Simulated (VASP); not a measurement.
These are PBE GGA, VASP's PBE PAW potentials (set 64) (plane waves; VASP) values and carry that method's errors.

VASP ran on this input.

KPOINTS:
```
Automatic mesh
0
Gamma
 6 6 6
0 0 0
```

### POSCAR
```
SrF2
4.1483730
  0.0035355122   0.7071024421   0.7071024421
  0.7071024421   0.0035355122   0.7071024421
  0.7106379543   0.7106379543   0.0000000000
Sr F
1 2
Cartesian
  0.0000000000   0.0000000000   0.0000000000
  0.3553189772   0.3553189772   0.3535512210
  1.0659569315   1.0659569315   1.0606536631
```

### INCAR
```
ALGO=Normal
EDIFF=1E-7
ENCUT=600
GGA=PE
ISIF=2
ISMEAR=0
LASPH=.TRUE.
LCHARG=.FALSE.
LMAXMIX=4
LREAL=.FALSE.
LWAVE=.FALSE.
NELM=100
PREC=Accurate
SIGMA=0.05
SYSTEM=SrF2
```

POTCAR, in this order: Sr_sv F (PBE.64 set). Program: vasp_std.

Q: Predict the energy per atom (σ→0).

A: 
```json
{
 "energy per atom (σ→0)": "-5692 meV/atom"
}
```

File OSZICAR:
```
...
DAV:   8    -0.170663889593E+02   -0.19141E-01   -0.42045E-02  1872   0.258E+00    0.543E-01
DAV:   9    -0.170739351419E+02   -0.75462E-02   -0.10356E-02  1952   0.726E-01    0.355E-01
DAV:  10    -0.170753555218E+02   -0.14204E-02   -0.13204E-03  1584   0.280E-01    0.936E-02
DAV:  11    -0.170755538374E+02   -0.19832E-03   -0.18128E-04  1768   0.941E-02    0.199E-02
DAV:  12    -0.170755759519E+02   -0.22115E-04   -0.32552E-05  1728   0.392E-02    0.209E-02
DAV:  13    -0.170755757509E+02    0.20092E-06   -0.26169E-06  1872   0.132E-02    0.386E-03
DAV:  14    -0.170755756956E+02    0.55320E-07   -0.38343E-07  1648   0.508E-03
   1 F= -.17075576E+02 E0= -.17075576E+02  d E =-.177848E-18
```

The compound is SrF2 in the fluorite structure. This cell was strained or had an atom moved on purpose.
